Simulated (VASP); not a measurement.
Data:

```
CELL_PARAMETERS angstrom
      3.31184     0.00000     0.00000
     -1.65592     2.86814     0.00000
      0.00000     0.00000     6.73433
ATOMIC_POSITIONS crystal
  Mo 0.00000 0.00000 0.00000
  Se 0.33333 0.66667 0.25034
  Se 0.66667 0.33333 0.74966
```

Computed with r2SCAN meta-GGA, VASP's PBE PAW potentials (set 64) (plane waves; VASP 6.6.1). Run with 400 eV cut-off, 12×12×5 Γ-centred mesh, tetrahedra with Blöchl corrections, potentials Mo_sv Se.

The cores are frozen, which limits the accuracy of field gradients.

Q: Give the principal components of the electric field gradient (V/Å²) and the asymmetry η at each nucleus.

A: 
```
atom   Vxx   Vyy     Vzz     η
----  ----  ----  ------  ----
Mo1   42.9  42.9   -85.7  0.00
Se2   58.3  58.3  -116.5  0.00
Se3   58.3  58.3  -116.5  0.00
```

The structure was generated: MoSe2 was put into the CdI2 type (P-3m1), which need not be its known phase. It was relaxed first, which changed the volume by -13 %.
